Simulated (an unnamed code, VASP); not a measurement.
**Cross-check of GaAs between VASP and the unnamed code**

Wanted: the spread between two codes on one cell, functional and k mesh. The cell is taken from a series of runs on this material, whose earlier steps may have relaxed, scaled, displaced or heated it; both programs get it as it stands.

Program: the unnamed code. Level of theory: plane waves, with VASP 6.6.1 beside it; PBEsol. Results are calculated unless marked as measured.

**1. The structure**

The structure is hexagonal, space group P6_3mc (No. 186). Conventional cell: a = 4.000 Å, b = 4.000 Å, c = 26.128 Å, α = 90.00°, β = 90.00°, γ = 120.00°. Nearest to As lie 4 Ga at 2.45 Å. As has 4 Ga at 2.45 Å nearest. Ga has 4 As at 2.45 Å nearest. Nearest to Ga lie 4 As at 2.45 Å. Farther neighbours are not listed.

**2. The unnamed code: relaxation of cell and atoms, PBEsol**

The unnamed code runs on its PAW soft_1 files.

The relaxed volume is the usual yardstick between codes: in a stiff, nearly cubic crystal its relative difference is about their pressure difference at one cell divided by the bulk modulus.

Input file input.yaml:

```yaml
crystal:
  lattice:
    - [4.0, 0.0, 0.0]
    - [-2.0, 3.46410162, 0.0]
    - [0.0, 0.0, 26.12789059]
  atoms:
    - { symbol: As, position: [0.33333333, 0.66666667, 0.09375] }
    - { symbol: As, position: [0.66666667, 0.33333333, 0.21875] }
    - { symbol: As, position: [0.0, 0.0, 0.34375] }
    - { symbol: As, position: [0.33333333, 0.66666667, 0.46875] }
    - { symbol: As, position: [0.66666667, 0.33333333, 0.59375] }
    - { symbol: As, position: [0.33333333, 0.66666667, 0.71875] }
    - { symbol: As, position: [0.0, 0.0, 0.84375] }
    - { symbol: As, position: [0.66666667, 0.33333333, 0.96875] }
    - { symbol: Ga, position: [0.33333333, 0.66666667, 0.0] }
    - { symbol: Ga, position: [0.66666667, 0.33333333, 0.125] }
    - { symbol: Ga, position: [0.0, 0.0, 0.25] }
    - { symbol: Ga, position: [0.33333333, 0.66666667, 0.375] }
    - { symbol: Ga, position: [0.66666667, 0.33333333, 0.5] }
    - { symbol: Ga, position: [0.33333333, 0.66666667, 0.625] }
    - { symbol: Ga, position: [0.0, 0.0, 0.75] }
    - { symbol: Ga, position: [0.66666667, 0.33333333, 0.875] }
kpoints:
  mp_grid: { grid: [10, 10, 2] }
scf:
  occupations: { method: fermi_dirac, width: 0.02 }
hamiltonian:
  xc: pbesol
  pseudopotentials: { kind: paw, paw: { folder: soft_1 }, xc_functional: pbe }
basis:
  ecutwfc: 600
output:
  forces: true
  stress: true
  write_density: true
  write_potential: true
  elf: true
  volumetric_format: npy
relax:
  f_tol: 0.005
  max_steps: 70
  cell: { stress_tol: 0.02, p_target: 0 }
```

Started as:

```
> dft run input.yaml --threads 4 --pin off --max-ram 10240MiB --backend cpu --events-out ev --progress --plain --runs-dir out
```

Numbers of over 12 decimals in the logs are rounded to 6 here.

The program printed:

```text
Engine: dft, aarch64-unknown-linux-gnu
Pseudopotentials: kind: paw
Pseudopotential: As, paw, valence charge 15, recommended cutoff 420 eV (normal), soft_1/As.paw
Pseudopotential: Ga, paw, valence charge 13, recommended cutoff 420 eV (normal), soft_1/Ga.paw
Functional definition: PBEsol
  exchange = pbesol_x
  correlation = pbesol_c
Crystal: 16 atoms, lattice volume = 362.039 Å³
Basis set: ecut = 600 eV, 11919 PW (Γ), exchange–correlation on 64×64×432 points (8 copies of the dense FFT grid, shifted against one another)
Bands: 135, of which v1, the nominal top of the filled ones, is band 112 counted from 1 (111 counted from 0)
Symmetry: 12 space group operations
Space group: P63mc (ITA 186), of the structure as read, at distance tolerance 7.1e-5 Å
k-points: 28 of 200
Non-local potential: As, projectors of the file, l = 0: 2, l = 1: 2, l = 2: 3, l = 3: 1
Non-local potential: Ga, projectors of the file, l = 0: 2, l = 1: 2, l = 2: 3, l = 3: 1
PAW form: soft (Blöchl's): semilocal exchange-correlation on the pseudo side does not see the compensation charge
PAW frozen core: As, regenerated for the run's functional, and the local potential with it (the file was generated under x = pbe(κ = 0.804, μ = 0.219515), c = pbe(β = 0.066725))
PAW frozen core: Ga, regenerated for the run's functional, and the local potential with it (the file was generated under x = pbe(κ = 0.804, μ = 0.219515), c = pbe(β = 0.066725))
PAW one-centre angular grid: As, 590 points (default); XC on 64 Gauss nodes
PAW one-centre angular grid: Ga, 590 points (default); XC on 64 Gauss nodes
Initial density: superposition of atomic densities (chi_scale 0.1, normalization cell, long waves kept (reshape's long-wave potential 0.00 eV rms))
Initial wavefunctions: pseudopotential atomic-orbital guess
Functional: x = pbesol(κ = 0.804, μ = 0.123457), c = pbesol(β = 0.046)
SCF iter   1: F=—  HF=-68455.844274 eV  |F-HF|=—  |Δ(HF+E_count)|=         —  Δρ=4.30e-2  dr2=3.72e0  ethr=3.10e-3  ⟨swp⟩=6.0  Hψ=12693  notcnv=0  defer=5
preconditioner: auto → Resta (q_TF=auto, 2.518 Å⁻¹)  ε∞=3.5  [insulator: Δε(μ)=0.490 eV  Ē_g=14.742 eV  σ=0.020 eV  W_gap=1.00  n_scr=110 (ndim 8)  ℏωp=23.4 eV  f_vac=0.004  D(μ)=0.00/eV (n_scr^D=0)  ε∞_Penn≈3.5]
SCF iter   2: F=—  HF=-68455.281406 eV  |F-HF|=—  |Δ(HF+E_count)|=   5.63e-1  Δρ=2.36e-2  dr2=1.33e0  ethr=1.66e-3  ⟨swp⟩=2.0  Hψ=4564  notcnv=0  defer=448
SCF iter   3: F=—  HF=-68454.948198 eV  |F-HF|=—  |Δ(HF+E_count)|=   3.33e-1  Δρ=2.53e-3  dr2=3.30e-2  ethr=5.95e-4  ⟨swp⟩=3.0  Hψ=5546  notcnv=0  defer=448
SCF iter   4: F=—  HF=-68454.931806 eV  |F-HF|=—  |Δ(HF+E_count)|=   1.64e-2  Δρ=2.03e-3  dr2=1.31e-2  ethr=1.47e-5  ⟨swp⟩=2.0  Hψ=6664  notcnv=0  defer=448
SCF iter   5: F=—  HF=-68454.936113 eV  |F-HF|=—  |Δ(HF+E_count)|=   4.31e-3  Δρ=6.81e-4  dr2=2.37e-3  ethr=5.83e-6  ⟨swp⟩=2.0  Hψ=5533  notcnv=0  defer=448
SCF iter   6: F=—  HF=-68454.936322 eV  |F-HF|=—  |Δ(HF+E_count)|=   2.08e-4  Δρ=2.90e-4  dr2=2.85e-4  ethr=1.06e-6  ⟨swp⟩=2.0  Hψ=6475  notcnv=0  defer=448
SCF iter   7: F=—  HF=-68454.936474 eV  |F-HF|=—  |Δ(HF+E_count)|=   1.52e-4  Δρ=4.65e-5  dr2=8.33e-6  ethr=1.27e-7  ⟨swp⟩=2.0  Hψ=5348  notcnv=0  defer=448
SCF iter   8: F=—  HF=-68454.936573 eV  |F-HF|=—  |Δ(HF+E_count)|=   9.91e-5  Δρ=1.43e-5  dr2=7.05e-7  ethr=3.72e-9  ⟨swp⟩=2.0  Hψ=6609  notcnv=0  defer=448
SCF iter   9: F=-68454.936574 eV  HF=-68454.936574 eV  |F-HF|=4.07e-8  |Δ(HF+E_count)|=   9.83e-7  Δρ=2.61e-6  dr2=3.55e-8  ethr=4.46e-11  ⟨swp⟩=8.0  Hψ=25655  notcnv=0
SCF 1 converged in 9 iterations: F = -68454.936574 eV  dr2 = 3.55e-8
  greatest PAW one-centre occupation: 0.999 electrons in one spin orbital (limit 2), on the As atom at site 0 (counted from 0), in its partial waves of l = 2
relax step   1: F+E_penalty+E_count = -68454.93657384 eV  Δ(F+E_penalty+E_count) = +0.000e0 eV  max|allowed force component| = 8.516e-2 eV/Å  Δτ_max = 0.0000 Å  P = +0.075 GPa  Ω = 362.039 Å³  (9 SCF iters, dr2 threshold 1.00e-7 eV, accepted)
Crystal: 16 atoms, lattice volume = 362.389 Å³
Basis set: ecut = 600 eV, 11955 PW (Γ), exchange–correlation on 64×64×432 points (8 copies of the dense FFT grid, shifted against one another)
Initial density: handed on by an earlier stage of this run
Initial wavefunctions: those handed on with the density
iter 1 solved again at ethr=5.25e-7 eV; its pass at ethr=3.10e-3 eV (dr2=1.18e-3 eV) is discarded
SCF iter   1: F=—  HF=-68454.938478 eV  |F-HF|=—  |Δ(HF+E_count)|=         —  Δρ=8.40e-4  dr2=1.24e-3  ethr=5.25e-7  ⟨swp⟩=3.0  Hψ=15761  notcnv=0
preconditioner: auto → Resta (q_TF=auto, 2.518 Å⁻¹)  ε∞=3.6  [insulator: Δε(μ)=0.421 eV  Ē_g=14.490 eV  σ=0.020 eV  W_gap=1.00  n_scr=110 (ndim 8)  ℏωp=23.4 eV  f_vac=0.072  D(μ)=0.00/eV (n_scr^D=0)  ε∞_Penn≈3.6]
[...]
E_local      = -29330.224669  (includes V_loc(G=0)·N_el)
  E_nonlocal   = -3870.153616
  E_hartree    = 17066.102252
  E_xc         = -1062.955699
  E_vxc        = -1038.911545  (∫ρ·V_xc dr)
  E_paw        = -31387.531488  (= ΣΔE_a)
  E_vpaw       = -4166.508125  (= ΣTr[D̂ρ^β])
  E_aug_tail   = -0.000006  (compensation charges beyond the density's cutoff)
  E_ewald      = -21562.469889
  E_core_change = 14.635274  (= ΣΔE_core)
  E_smearing   = -0.000000  (= −TS)
  E_closure    = 0.000000  (closes the sum)
  Σ components = -68454.938533   (vs F -68454.938533, Δ=0.00e0)
--- Forces (eV/Å), atoms counted from 1 ---
  atom   1  As     0.00000000     0.00000000    -0.00015890
  atom   2  As     0.00000000     0.00000000     0.00005079
  atom   3  As     0.00000000     0.00000000     0.00002623
  atom   4  As    -0.00000000     0.00000000     0.00049903
  atom   5  As    -0.00000000    -0.00000000    -0.00015890
  atom   6  As     0.00000000    -0.00000000     0.00005079
  atom   7  As     0.00000000    -0.00000000     0.00002623
  atom   8  As    -0.00000000    -0.00000000     0.00049903
  atom   9  Ga     0.00000000    -0.00000000    -0.00041234
  atom  10  Ga     0.00000000     0.00000000     0.00049835
  atom  11  Ga    -0.00000000     0.00000000    -0.00025664
  atom  12  Ga     0.00000000     0.00000000    -0.00024645
  atom  13  Ga    -0.00000000     0.00000000    -0.00041234
  atom  14  Ga     0.00000000    -0.00000000     0.00049835
  atom  15  Ga     0.00000000    -0.00000000    -0.00025664
  atom  16  Ga     0.00000000    -0.00000000    -0.00024645
  max |Σ_I F_I| component: 1.43e-7 eV/Å
--- Stress (GPa, compression-positive) ---
        0.001049      -0.000000      -0.000000
        0.000000       0.001049       0.000000
       -0.000000       0.000000       0.002314
  P = ⅓ Tr σ = 0.0015 GPa (0.015 kbar)
--- Band table (eV; the first three rows and the last of 28) ---
  k-point 0: bands = [... 108 lower, 7.5637, 7.7318, 7.7790, 7.7790, 8.2040, 8.6209, 8.7081, 8.8316, ... 19 higher]
  k-point 1: bands = [... 108 lower, 7.7137, 7.7137, 7.7137, 7.7137, 8.6516, 8.6516, 8.8724, 8.8724, ... 19 higher]
  k-point 2: bands = [... 108 lower, 7.3825, 7.4163, 7.5957, 7.6535, 9.2160, 9.4296, 9.5091, 9.6303, ... 19 higher]
  k-point 27: bands = [... 108 lower, 5.6343, 5.6343, 5.9521, 5.9521, 9.8940, 9.8940, 10.2676, 10.2676, ... 19 higher]
--- Relaxed structure (4 steps of the walk, 4 accepted, 1 SCFs on fresh bases) ---
  F+E_penalty+E_count = -68454.93853278 eV   max|allowed force component| = 4.990e-4 eV/Å   (the final SCF, on the basis selected at the relaxed cell)
  cell:  # Å, volume = 362.4175 Å³
    - [3.998292, 0.0, 0]
    - [-1.999146, 3.462623, 0]
    - [0, 0, 26.177573]
  atoms:
    - { symbol: As, position: [0.333333, 0.666667, 0.093993] }
    - { symbol: As, position: [0.666667, 0.333333, 0.218811] }
    - { symbol: As, position: [0, 0, 0.343649] }
    - { symbol: As, position: [0.333333, 0.666667, 0.468430] }
    - { symbol: As, position: [0.666667, 0.333333, 0.593993] }
    - { symbol: As, position: [0.333333, 0.666667, 0.718811] }
    - { symbol: As, position: [0, 0, 0.843649] }
    - { symbol: As, position: [0.666667, 0.333333, 0.968430] }
    - { symbol: Ga, position: [0.333333, 0.666667, -0.000116991] }
    - { symbol: Ga, position: [0.666667, 0.333333, 0.125291] }
    - { symbol: Ga, position: [0, 0, 0.250050] }
    - { symbol: Ga, position: [0.333333, 0.666667, 0.374893] }
    - { symbol: Ga, position: [0.666667, 0.333333, 0.499883] }
    - { symbol: Ga, position: [0.333333, 0.666667, 0.625291] }
    - { symbol: Ga, position: [0, 0, 0.750050] }
    - { symbol: Ga, position: [0.666667, 0.333333, 0.874893] }
```

Together with a second run for the bands and any earlier pass of the relaxation (not shown), it took 17 min on 4 threads of Arm Neoverse N1, shared host.

Reading the cycles: dr2 is the Hartree energy of the density residual (eV), the measure of convergence; HF is the Harris–Foulkes estimate of the energy, which meets the free energy F at convergence.

(Continued in part 2 of 2.)

[Lines on the potential files, build, host, timing and source positions are cut from VASP's logs without a mark.]

[Logs are printed without paths, hosts, clocks, repeated set-up lines and the standing remarks that a program may print on its own settings, such as how far it seeks lower states.]

[Hosts, paths, dates, database ids (printed as entryN), source tags and the programs' standing remarks are cut or masked in the printed files.]

[VASP runs that did not converge can be left out without a line of their own.]
